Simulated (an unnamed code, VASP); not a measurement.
## Ge7H9 (Ge wire along [111], 14 atoms a period, H-terminated): VASP beside the unnamed code

Aim: how closely do two programs agree when they are given the same cell, functional and k mesh? Of the first pair: The structure shown is the start of the unnamed-code relaxation below; VASP solves that cell, so the two are compared at the walk's first step.

Calculated with the unnamed code; plane waves, with VASP 6.6.1 beside it; PBE.

## Step 1: Starting point

The cell holds 32 atoms: 14 Ge and 18 H. Its edges and angles: a = 13.420 Å, b = 14.445 Å, c = 9.977 Å, α = 90.0°, β = 90.0°, γ = 90.0°. Vacuum lies along a and b. The structure's axis is c.

## Step 2: unnamed code: relaxation, PBE

The unnamed code runs on its PAW soft_1 files.

The two programs are compared at the cell with which this relaxation starts, whose forces are those of its first step.

Input file input.yaml:

```yaml
crystal:
  lattice:
    - [13.42, 0.0, 0.0]
    - [0.0, 14.445, 0.0]
    - [0.0, 0.0, 9.9766126516]
  atoms:
    - { symbol: Ge, position: [0.348266369, 0.418590321, 0.0] }
    - { symbol: Ge, position: [0.500015067, 0.662776214, 0.0] }
    - { symbol: Ge, position: [0.348266369, 0.418590321, 0.25] }
    - { symbol: Ge, position: [0.500015067, 0.662776214, 0.25] }
    - { symbol: Ge, position: [0.651763765, 0.418590321, 0.25] }
    - { symbol: H, position: [0.253353204, 0.632290646, 0.281211434] }
    - { symbol: H, position: [0.500015067, 0.235375562, 0.281211434] }
    - { symbol: H, position: [0.746676929, 0.632290646, 0.281211434] }
    - { symbol: H, position: [0.253353204, 0.36768059, 0.302121899] }
    - { symbol: H, position: [0.500015067, 0.764595674, 0.302121899] }
    - { symbol: H, position: [0.746676929, 0.36768059, 0.302121899] }
    - { symbol: Ge, position: [0.348266369, 0.581380916, 0.333333333] }
    - { symbol: Ge, position: [0.500015067, 0.337195023, 0.333333333] }
    - { symbol: Ge, position: [0.651763765, 0.581380916, 0.333333333] }
    - { symbol: Ge, position: [0.348266369, 0.581380916, 0.583333333] }
    - { symbol: Ge, position: [0.500015067, 0.337195023, 0.583333333] }
    - { symbol: Ge, position: [0.651763765, 0.581380916, 0.583333333] }
    - { symbol: H, position: [0.253353204, 0.530471186, 0.635455233] }
    - { symbol: H, position: [0.348266369, 0.683200377, 0.635455233] }
    - { symbol: H, position: [0.405101902, 0.286285293, 0.635455233] }
    - { symbol: H, position: [0.594928231, 0.286285293, 0.635455233] }
    - { symbol: H, position: [0.651763765, 0.683200377, 0.635455233] }
    - { symbol: H, position: [0.746676929, 0.530471186, 0.635455233] }
    - { symbol: Ge, position: [0.500015067, 0.499985618, 0.666666667] }
    - { symbol: Ge, position: [0.500015067, 0.499985618, 0.916666667] }
    - { symbol: H, position: [0.253353204, 0.469500051, 0.947878101] }
    - { symbol: H, position: [0.348266369, 0.31677086, 0.947878101] }
    - { symbol: H, position: [0.405101902, 0.713685944, 0.947878101] }
    - { symbol: H, position: [0.594928231, 0.713685944, 0.947878101] }
    - { symbol: H, position: [0.651763765, 0.31677086, 0.947878101] }
    - { symbol: H, position: [0.746676929, 0.469500051, 0.947878101] }
    - { symbol: Ge, position: [0.651763765, 0.418590321, 0.0] }
kpoints:
  mp_grid: { grid: [1, 1, 9] }
scf:
  occupations: { method: fermi_dirac, width: 0.05 }
hamiltonian:
  xc: pbe
  pseudopotentials: { kind: paw, paw: { folder: soft_1 } }
relax:
  cell: { fix: [a, b, alpha, beta, gamma] }
  max_steps: 45
  f_tol: 0.03
```

Command:

```console
dft run input.yaml --threads 8 --pin off --max-ram 16384MiB --backend cpu --events-out ev --progress --plain --runs-dir out
```

Numbers of over 12 decimals in the logs are rounded to 6 here.

What it wrote:

```text
Engine: dft, aarch64-unknown-linux-gnu
Pseudopotentials: kind: paw
Pseudopotential: Ge, paw, valence charge 14, recommended cutoff 420 eV (normal), soft_1/Ge.paw
Pseudopotential: H, paw, valence charge 1, recommended cutoff 420 eV (normal), soft_1/H.paw
Functional definition: PBE
  parameter kappa = 0.804
  parameter beta = 0.066725
  exchange = pbe_x(kappa = kappa, mu = beta*pi^2/3)
  correlation = pbe_c(beta = beta)
Crystal: 32 atoms, lattice volume = 1933.985 Å³
Basis set: ecut = 420 eV, 37789 PW (Γ), exchange–correlation on 180×200×144 points (8 copies of the dense FFT grid, shifted against one another)
Bands: 139, of which v1, the nominal top of the filled ones, is band 107 counted from 1 (106 counted from 0)
Symmetry: 4 space group operations
Space group: P2/m (ITA 10), of the structure as read, at distance tolerance 1.2e-4 Å
k-points: 5 of 9
Non-local potential: Ge, projectors of the file, l = 0: 2, l = 1: 2, l = 2: 3, l = 3: 1
Non-local potential: H, projectors of the file, l = 0: 2, l = 1: 1
PAW form: soft (Blöchl's): semilocal exchange-correlation on the pseudo side does not see the compensation charge
PAW one-centre angular grid: Ge, 590 points (default); XC on 64 Gauss nodes
PAW one-centre angular grid: H, 110 points (default); XC on 64 Gauss nodes
Initial density: superposition of atomic densities (neutral atoms: chi_scale 0, normalization atom)
Initial wavefunctions: pseudopotential atomic-orbital guess
Functional: x = pbe(κ = 0.804, μ = 0.219515), c = pbe(β = 0.066725)
SCF iter   1: F=—  HF=-60416.077153 eV  |F-HF|=—  |Δ(HF+E_count)|=         —  Δρ=3.03e-2  dr2=1.49e1  ethr=3.10e-3  ⟨swp⟩=7.0  Hψ=2940  notcnv=0  defer=9
preconditioner: auto → Resta (q_TF=auto, 1.890 Å⁻¹)  ε∞=1.6  [insulator: Δε(μ)=3.039 eV  Ē_g=9.602 eV  σ=0.050 eV  W_gap=1.00  n_scr=214 (ndim 8)  ℏωp=7.3 eV  f_vac=0.655  D(μ)=0.00/eV (n_scr^D=0)  ε∞_Penn≈1.6  vacuum switching on, ρ_ref=6.7e-3 e/Å³]
SCF iter   2: F=—  HF=-60412.469820 eV  |F-HF|=—  |Δ(HF+E_count)|=    3.61e0  Δρ=1.29e-2  dr2=3.13e0  ethr=3.10e-3  ⟨swp⟩=3.0  Hψ=996  notcnv=0  defer=128
SCF iter   3: F=—  HF=-60411.704415 eV  |F-HF|=—  |Δ(HF+E_count)|=   7.65e-1  Δρ=2.55e-3  dr2=4.28e-1  ethr=1.46e-3  ⟨swp⟩=4.2  Hψ=831  notcnv=0  defer=128
SCF iter   4: F=—  HF=-60411.604954 eV  |F-HF|=—  |Δ(HF+E_count)|=   9.95e-2  Δρ=9.86e-4  dr2=1.07e-2  ethr=2.00e-4  ⟨swp⟩=3.0  Hψ=769  notcnv=0  defer=128
SCF iter   5: F=—  HF=-60411.610030 eV  |F-HF|=—  |Δ(HF+E_count)|=   5.08e-3  Δρ=2.09e-4  dr2=1.23e-3  ethr=4.98e-6  ⟨swp⟩=2.0  Hψ=984  notcnv=0  defer=128
SCF iter   6: F=—  HF=-60411.610177 eV  |F-HF|=—  |Δ(HF+E_count)|=   1.47e-4  Δρ=5.57e-5  dr2=1.40e-4  ethr=5.73e-7  ⟨swp⟩=2.0  Hψ=1098  notcnv=0  defer=128
SCF iter   7: F=—  HF=-60411.610172 eV  |F-HF|=—  |Δ(HF+E_count)|=   4.76e-6  Δρ=1.95e-5  dr2=1.16e-5  ethr=6.54e-8  ⟨swp⟩=2.0  Hψ=1079  notcnv=0  defer=128
SCF iter   8: F=—  HF=-60411.610180 eV  |F-HF|=—  |Δ(HF+E_count)|=   7.88e-6  Δρ=8.39e-6  dr2=2.29e-6  ethr=5.42e-9  ⟨swp⟩=3.0  Hψ=1264  notcnv=0  defer=128
SCF iter   9: F=-60411.610182 eV  HF=-60411.610181 eV  |F-HF|=1.62e-7  |Δ(HF+E_count)|=   1.06e-6  Δρ=2.24e-6  dr2=9.63e-8  ethr=4.67e-11  ⟨swp⟩=3.0  Hψ=2806  notcnv=0
SCF 1 converged in 9 iterations: F = -60411.610182 eV  dr2 = 9.63e-8
  greatest PAW one-centre occupation: 0.998 electrons in one spin orbital (limit 2), on the Ge atom at site 16 (counted from 0), in its partial waves of l = 2
relax step   1: F+E_penalty+E_count = -60411.61018155 eV  Δ(F+E_penalty+E_count) = +0.000e0 eV  max|allowed force component| = 2.339e-1 eV/Å  Δτ_max = 0.0000 Å  P = -0.497 GPa  Ω = 1933.985 Å³  fix = [a, b, alpha, beta, gamma]  reactions: a -0.529, b -0.532 GPa; alpha -0.000 GPa/rad  (9 SCF iters, dr2 threshold 1.00e-7 eV, accepted)
[...]
relax step   3: F+E_penalty+E_count = -60411.76512117 eV  Δ(F+E_penalty+E_count) = -2.020e-2 eV  max|allowed force component| = 2.611e-2 eV/Å  Δτ_max = 0.0248 Å  P = -0.016 GPa  Ω = 1930.224 Å³  energy of the carried Pulay correction = +4.650e-4 eV  fix = [a, b, alpha, beta, gamma]  reactions: a -0.018, b -0.021 GPa; alpha -0.000 GPa/rad  (6 SCF iters, dr2 threshold 1.36e-6 eV, accepted)
[...]
relax step   4: F+E_penalty+E_count = -60411.76464379 eV  Δ(F+E_penalty+E_count) = +4.774e-4 eV  max|allowed force component| = 2.615e-2 eV/Å  Δτ_max = 0.0000 Å  P = -0.015 GPa  Ω = 1930.224 Å³  fix = [a, b, alpha, beta, gamma]  reactions: a -0.018, b -0.021 GPa; alpha -0.000 GPa/rad  stress off target by 6.59e-3 GPa on what of the cell is left free  SCF on the basis re-selected at this cell (its energy is not comparable with the rows above)  (5 SCF iters)
basis re-selected at this cell: Δ(F+E_penalty+E_count) = +4.774e-4 eV, ΔP = +0.000 GPa vs the last step (what re-selecting the basis moved, of the pressure what is left beyond the Pulay correction that the steps carried, after the strain that the cell walked since its last selection, with what the two solves' SCF thresholds leave and, on support functions, any second-order correction that the steps lacked; it is no m [...]
SCF converged after 5 iterations
Free energy (F): -60411.764644 eV
Harris-Foulkes:  -60411.764644 eV  (|F-HF|=4.37e-11)
Internal energy: -60411.764644 eV  (E = F + TS)
E sigma→0 (E₀):  -60411.764644 eV
Fermi energy:    -1.774162 eV
--- Per-component energies (eV) ---
  E_band       = -4265.015550
  E_kinetic    = 1524.450343
  E_local      = -97945.702952  (includes V_loc(G=0)·N_el)
  E_nonlocal   = 3073.841998
  E_hartree    = 47155.076818
  E_xc         = -1150.177101
  E_vxc        = -1100.896128  (∫ρ·V_xc dr)
  E_paw        = -28215.576003  (= ΣΔE_a)
  E_vpaw       = -4126.844618  (= ΣTr[D̂ρ^β])
  E_aug_tail   = -0.016612  (compensation charges beyond the density's cutoff)
  E_ewald      = 15146.338865
  E_smearing   = -0.000000  (= −TS)
  E_closure    = -0.000000  (closes the sum)
  Σ components = -60411.764644   (vs F -60411.764644, Δ=0.00e0)
--- Forces (eV/Å), atoms counted from 1 ---
  atom   1  Ge    -0.01648080    -0.00953422    -0.02612501
  atom   2  Ge    -0.00000000     0.01898658    -0.02614882
  atom   3  Ge     0.00535406     0.00302292     0.00007543
  atom   4  Ge     0.00000000    -0.00604505     0.00002130
  atom   5  Ge    -0.00535406     0.00302292     0.00007543
  atom   6  H      0.01241920    -0.00723014     0.00790861
  atom   7  H      0.00000000     0.01436906     0.00787551
  atom   8  H     -0.01241920    -0.00723014     0.00790861
  atom   9  H      0.01241920     0.00723014    -0.00790861
  atom  10  H      0.00000000    -0.01436906    -0.00787551
  atom  11  H     -0.01241920     0.00723014    -0.00790861
  atom  12  Ge     0.00535406    -0.00302292    -0.00007543
  atom  13  Ge     0.00000000     0.00604505    -0.00002130
  atom  14  Ge    -0.00535406    -0.00302292    -0.00007543
  atom  15  Ge    -0.01648080     0.00953422     0.02612501
  atom  16  Ge    -0.00000000    -0.01898658     0.02614882
  atom  17  Ge     0.01648080     0.00953422     0.02612501
  atom  18  H      0.00930294     0.00170473    -0.00529686
  atom  19  H      0.00318429    -0.00890585    -0.00521882
  atom  20  H      0.00610844     0.00719877    -0.00524766
  atom  21  H     -0.00610844     0.00719877    -0.00524766
  atom  22  H     -0.00318429    -0.00890585    -0.00521882
  atom  23  H     -0.00930294     0.00170473    -0.00529686
  atom  24  Ge     0.00000000    -0.00004935     0.00548661
  atom  25  Ge     0.00000000     0.00004935    -0.00548661
  atom  26  H      0.00930294    -0.00170473     0.00529686
  atom  27  H      0.00318429     0.00890585     0.00521882
  atom  28  H      0.00610844    -0.00719877     0.00524766
  atom  29  H     -0.00610844    -0.00719877     0.00524766
  atom  30  H     -0.00318429     0.00890585     0.00521882
  atom  31  H     -0.00930294    -0.00170473     0.00529686
  atom  32  Ge     0.01648080    -0.00953422    -0.02612501
  max |Σ_I F_I| component: 1.04e-17 eV/Å
--- Stress (GPa, compression-positive) ---
       -0.018175       0.000000       0.000000
        0.000000      -0.021029       0.000015
        0.000000       0.000015      -0.006586
  P = ⅓ Tr σ = -0.0153 GPa (-0.153 kbar)
--- Relaxed structure (3 steps of the walk, 3 accepted, 1 SCFs on fresh bases) ---
  F+E_penalty+E_count = -60411.76464379 eV   max|allowed force component| = 2.615e-2 eV/Å   (the final SCF, on the basis selected at the relaxed cell)
  cell:  # Å, volume = 1930.2236 Å³
    - [13.42, 0.0, 0.0]
    - [0.0, 14.445, 0]
    - [0.0, 0, 9.957208]
  atoms:
    - { symbol: Ge, position: [0.351681, 0.420421, 0.00302823] }
    - { symbol: Ge, position: [0.500015, 0.659120, 0.00302697] }
    - { symbol: Ge, position: [0.351455, 0.420296, 0.249240] }
    - { symbol: Ge, position: [0.500015, 0.659370, 0.249241] }
    - { symbol: Ge, position: [0.648575, 0.420296, 0.249240] }
    - { symbol: H, position: [0.256901, 0.630374, 0.281925] }
    - { symbol: H, position: [0.500015, 0.239174, 0.281918] }
    - { symbol: H, position: [0.743129, 0.630374, 0.281925] }
    - { symbol: H, position: [0.256901, 0.369597, 0.301409] }
    - { symbol: H, position: [0.500015, 0.760797, 0.301415] }
    - { symbol: H, position: [0.743129, 0.369597, 0.301409] }
    - { symbol: Ge, position: [0.351455, 0.579675, 0.334093] }
    - { symbol: Ge, position: [0.500015, 0.340601, 0.334092] }
    - { symbol: Ge, position: [0.648575, 0.579675, 0.334093] }
    - { symbol: Ge, position: [0.351681, 0.579551, 0.580305] }
    - { symbol: Ge, position: [0.500015, 0.340852, 0.580306] }
    - { symbol: Ge, position: [0.648349, 0.579551, 0.580305] }
    - { symbol: H, position: [0.256605, 0.530920, 0.633041] }
    - { symbol: H, position: [0.349479, 0.680362, 0.633049] }
    - { symbol: H, position: [0.407142, 0.288675, 0.633051] }
    - { symbol: H, position: [0.592888, 0.288675, 0.633051] }
    - { symbol: H, position: [0.650551, 0.680362, 0.633049] }
    - { symbol: H, position: [0.743425, 0.530920, 0.633041] }
    - { symbol: Ge, position: [0.500015, 0.499984, 0.667143] }
    - { symbol: Ge, position: [0.500015, 0.499987, 0.916190] }
    - { symbol: H, position: [0.256605, 0.469052, 0.950292] }
    - { symbol: H, position: [0.349479, 0.319610, 0.950284] }
    - { symbol: H, position: [0.407142, 0.711296, 0.950282] }
    - { symbol: H, position: [0.592888, 0.711296, 0.950282] }
    - { symbol: H, position: [0.650551, 0.319610, 0.950284] }
    - { symbol: H, position: [0.743425, 0.469052, 0.950292] }
    - { symbol: Ge, position: [0.648349, 0.420421, 0.00302823] }
```

Run time: 45 s. Hardware: 8 threads of Arm Neoverse V1, shared host; peak memory 5.8 GiB.

## Step 3: VASP: single point, PBE, start cell, pair 1

The same cell, functional, mesh and smearing now go to VASP, with its own data sets.

Lines of VASP's logs that name or quote its potential files are left out.

Input file INCAR:

```
SYSTEM = Ge7H9
PREC = Accurate
ENCUT = 410
EDIFF = 1E-06
NELM = 120
ISMEAR = -1
SIGMA = 0.05
LREAL = Auto
ALGO = Normal
GGA = PE
NBANDS = 132
LORBIT = 11
LWAVE = .FALSE.
LCHARG = .FALSE.
ISIF = 2
LASPH = .TRUE.
GGA_COMPAT = .FALSE.
EFERMI = MIDGAP
KPAR = 4
```

Input file POSCAR:

```
Ge7H9
1.0
   13.4200000000      0.0000000000      0.0000000000
    0.0000000000     14.4450000000      0.0000000000
    0.0000000000      0.0000000000      9.9766130000
Ge H
14 18
Direct
    0.3482663934      0.4185903081      0.0000000000
    0.5000150522      0.6627761855      0.0000000000
    0.3482663934      0.4185903081      0.2499999749
    0.5000150522      0.6627761855      0.2499999749
    0.6517637854      0.4185903081      0.2499999749
    0.3482663934      0.5813808930      0.3333333667
    0.5000150522      0.3371950156      0.3333333667
    0.6517637854      0.5813808930      0.3333333667
    0.3482663934      0.5813808930      0.5833333417
    0.5000150522      0.3371950156      0.5833333417
    0.6517637854      0.5813808930      0.5833333417
    0.5000150522      0.4999856006      0.6666666333
    0.5000150522      0.4999856006      0.9166666082
    0.6517637854      0.4185903081      0.0000000000
    0.2533532042      0.6322906196      0.2812114693
    0.5000150522      0.2353755625      0.2812114693
    0.7466769001      0.6322906196      0.2812114693
    0.2533532042      0.3676805815      0.3021218724
    0.5000150522      0.7645957079      0.3021218724
    0.7466769001      0.3676805815      0.3021218724
    0.2533532042      0.5304711665      0.6354552392
    0.3482663934      0.6832003461      0.6354552392
    0.4051019374      0.2862852890      0.6354552392
    0.5949282414      0.2862852890      0.6354552392
    0.6517637854      0.6832003461      0.6354552392
    0.7466769001      0.5304711665      0.6354552392
    0.2533532042      0.4695000346      0.9478781025
    0.3482663934      0.3167708550      0.9478781025
    0.4051019374      0.7136859121      0.9478781025
    0.5949282414      0.7136859121      0.9478781025
    0.6517637854      0.3167708550      0.9478781025
    0.7466769001      0.4695000346      0.9478781025
```

Input file KPOINTS:

```
Automatic mesh
0
Gamma
1 1 9
0 0 0
```

Potentials, in the order of the species: Ge_d and H (PBE family, release 64).

Command:

```console
mpirun -np 4 vasp_std
```

What it wrote:

```text
[banner, memory and clock lines left out]
running    4 mpi-ranks, on    1 nodes
[...]
LDA part: xc-table for (Slater+PW92), standard interpolation
 POSCAR, INCAR and KPOINTS ok, starting setup
[...]
entering main loop
       N       E                     dE             d eps       ncg     rms          rms(c)
DAV:   1     0.175339564983E+04    0.17534E+04   -0.92153E+04  1440   0.170E+03
DAV:   2     0.167454826733E+03   -0.15859E+04   -0.15317E+04  1768   0.385E+02
DAV:   3    -0.106567894277E+03   -0.27402E+03   -0.27226E+03  1824   0.183E+02
DAV:   4    -0.124522622250E+03   -0.17955E+02   -0.17868E+02  1552   0.543E+01
[...]
DAV:  22    -0.120252983928E+03   -0.88590E-05   -0.15257E-06  1076   0.711E-03    0.914E-04
DAV:  23    -0.120252985073E+03   -0.11445E-05   -0.23239E-07  1016   0.584E-03    0.588E-04
DAV:  24    -0.120252985471E+03   -0.39840E-06   -0.16088E-07   940   0.413E-03
   1 F= -.12025299E+03 E0= -.12025299E+03  d E =-.214907E-12
```

OUTCAR, selected parts (step 3):

```text
  Total       -8.2851897     -8.3086183     -6.9248335      0.0000000      0.0060026      0.0000000
  in kB       -6.8637247     -6.8831337     -5.7367607      0.0000000      0.0049728      0.0000000
  external PRESSURE =      -6.4945397 kB  Pullay stress =       0.0000000 kB

 POSITION                                       TOTAL-FORCE (eV/Angst)
 -----------------------------------------------------------------------------------
      4.67373      6.04654      0.00000         0.145696      0.080195      0.182307
      6.71020      9.57380      0.00000         0.000000     -0.165574      0.181477
      4.67373      6.04654      2.49415         0.192106      0.106333     -0.149410
      6.71020      9.57380      2.49415         0.000000     -0.220373     -0.150354
      8.74667      6.04654      2.49415        -0.192106      0.106333     -0.149410
      4.67373      8.39805      3.32554         0.192106     -0.106333      0.149410
      6.71020      4.87078      3.32554         0.000000      0.220373      0.150354
      8.74667      8.39805      3.32554        -0.192106     -0.106333      0.149410
      4.67373      8.39805      5.81969         0.145696     -0.080195     -0.182307
      6.71020      4.87078      5.81969         0.000000      0.165574     -0.181477
      8.74667      8.39805      5.81969        -0.145696     -0.080195     -0.182307
      6.71020      7.22229      6.65108         0.000000      0.000072     -0.049642
      6.71020      7.22229      9.14523         0.000000     -0.000072      0.049642
      8.74667      6.04654      0.00000        -0.145696      0.080195      0.182307
[...]
-----------------------------------------------------------------------------------
    total drift:                                0.002394      0.000838     -0.000078

  FREE ENERGIE OF THE ION-ELECTRON SYSTEM (eV)
  ---------------------------------------------------
  free  energy   TOTEN  =      -120.2529854710 eV

  energy  without entropy=     -120.2529854709  energy(sigma->0) =     -120.25298547

[... 3 further parts left out ...]
[key lines of the parts left out:]
E-fermi :  -2.3107
```

## Step 4: Comparison

Known differences besides the potentials themselves: the cutoff is 420 eV in the unnamed code and 410 eV in VASP (PREC = Accurate, projectors in real space). Total energies have different zeros and are not compared.

Forces on 10 of the 32 atoms, those with the largest forces and the largest differences (eV/Å; atoms numbered as in POSCAR):

```
atom        unnamed x, y, z           VASP x, y, z
 Ge2   0.000, -0.181, 0.192   0.000, -0.166, 0.181
 Ge3   0.202, 0.116, -0.155   0.192, 0.106, -0.149
 Ge4  0.000, -0.234, -0.155  0.000, -0.220, -0.150
 Ge5  -0.202, 0.116, -0.155  -0.192, 0.106, -0.149
 Ge6   0.202, -0.116, 0.155   0.192, -0.106, 0.149
 Ge7    0.000, 0.234, 0.155    0.000, 0.220, 0.150
 Ge8  -0.202, -0.116, 0.155  -0.192, -0.106, 0.149
 H24  -0.192, 0.056, -0.025  -0.209, 0.066, -0.032
 H29   0.192, -0.056, 0.025   0.209, -0.066, 0.032
 H30  -0.192, -0.056, 0.025  -0.209, -0.066, 0.032
```

The forces differ by 10 meV/Å r.m.s., which is 8.5 % of the r.m.s. force of 0.123 eV/Å (both taken over all components).

## Step 5: unnamed code: relaxation, PBE

This run makes the geometry at which the two programs are then compared. The cell compared in this pair holds 1930.22 Å³, against 1933.99 Å³ for the pair before.

The structure compared here is the end of the unnamed-code relaxation.

This is the run of step 2 again, met here at its other cell.

(Part 1 of 2 ends here.)

[Lines on the potential files, build, host, timing and source positions are cut from VASP's logs without a mark.]

[Logs are printed without paths, hosts, clocks, repeated set-up lines and the standing remarks that a program may print on its own settings, such as how far it seeks lower states.]

[Hosts, paths, dates, database ids (printed as entryN), source tags and the programs' standing remarks are cut or masked in the printed files.]

[VASP runs that did not converge can be left out without a line of their own.]
